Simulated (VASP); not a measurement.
All values below come from PBE GGA, VASP's PBE PAW potentials (set 64) (plane waves; VASP).

VASP ran on this input.

File KPOINTS:
```
Automatic mesh
0
G
 4 4 1
0 0 0
```

**INCAR**
```
SYSTEM = Si on Au
PREC = Normal
ENCUT = 350
EDIFF = 1E-5
NELM = 100
ALGO = Normal
LREAL = Auto
LASPH = .TRUE.
ISMEAR = 1
SIGMA = 0.1
GGA = PE
LMAXMIX = 6
LWAVE = .TRUE.
LCHARG = .FALSE.
NELMIN = 4
LDIPOL = .TRUE.
IDIPOL = 3
DIPOL = 0.5 0.5 0.5
SYMPREC = 1E-4
IBRION = 2
ISIF = 2
NSW = 120
EDIFFG = -0.03
```

POSCAR:
```
Si on Au
1
    7.6805940000     0.0000000000     0.0000000000
   -3.8402970000     6.6515890000     0.0000000000
    0.0000000000     0.0000000000    31.3218430000
Au Si
28 24
Direct
  0.0000000000   0.0000000000   0.2301933739
  0.2384839034   0.0469097064   0.3088252107
  0.1929659778   0.2350610215   0.3869387072
  0.0000000000   0.0000000000   0.4684212240
  0.1435951235   0.4282812462   0.2303532194
  0.3794583077   0.4757902411   0.3092371565
  0.3333330000   0.6666670000   0.3884042528
  0.1489008949   0.4212713630   0.4651069203
  0.2846861227   0.8564048765   0.2303532194
  0.5242097589   0.9036680666   0.3092371565
  0.4747538318   0.0924359859   0.3870060870
  0.2723704681   0.8510991051   0.4651069203
  0.4289485956   0.2856054711   0.2304587226
  0.6666670000   0.3333330000   0.3092572218
  0.6176821541   0.5252461682   0.3870060870
  0.4334691417   0.2894228093   0.4671644671
  0.5717187538   0.7153138773   0.2303532194
  0.8084258029   0.7615160966   0.3088252107
  0.7649389785   0.9579049563   0.3869387072
  0.5787286370   0.7276295319   0.4651069203
  0.7143945289   0.1433431245   0.2304587226
  0.9530902936   0.1915741971   0.3088252107
  0.9075640141   0.3823178459   0.3870060870
  0.7105771907   0.1440463324   0.4671644671
  0.8566568755   0.5710514044   0.2304587226
  0.0963319334   0.6205416923   0.3092371565
  0.0420950437   0.8070340222   0.3869387072
  0.8559536676   0.5665308583   0.4671644671
  0.4999893717   0.4961983161   0.5647345004
  0.1665193435   0.3352453004   0.5394516458
  0.3333330000   0.6666670000   0.6650535136
  0.4994267364   0.4975944438   0.6410079812
  0.1668584908   0.3327886919   0.7624024810
  0.3333330000   0.6666670000   0.7419814331
  0.5038016839   0.0037910556   0.5647345004
  0.1687269569   0.8334806565   0.5394516458
  0.3322309789   0.1646066158   0.6661463845
  0.5024055562   0.0018322925   0.6410079812
  0.1659312011   0.8331415092   0.7624024810
  0.3364019084   0.1677759555   0.7427516055
  0.9962089444   0.5000106283   0.5647345004
  0.6666670000   0.3333330000   0.5349330073
  0.8323746370   0.6677690211   0.6661463845
  0.9981677075   0.5005732636   0.6410079812
  0.6666670000   0.3333330000   0.7662221959
  0.8313730471   0.6635980916   0.7427516055
  0.0000000000   0.0000000000   0.5637570773
  0.6647546996   0.8312730431   0.5394516458
  0.8353933842   0.1676253630   0.6661463845
  0.0000000000   0.0000000000   0.6405284325
  0.6672113081   0.8340687989   0.7624024810
  0.8322240445   0.1686269529   0.7427516055
```

POTCAR, in this order: Au Si (PBE.64 set). Program: vasp_std.

Task: What will the output report for the number of irreducible k-points (NKPTS), largest plane-wave count, number of space-group operations, FFT grid (NGX, NGY, NGZ)?

Result: 
| Item | Value |
|---|---|
| number of irreducible k-points (NKPTS) | 4 |
| largest plane-wave count | 23808 |
| number of space-group operations | 3 |
| FFT grid (NGX, NGY, NGZ) | 36 × 36 × 144 |

The cell is a stack of two materials on one in-plane lattice.
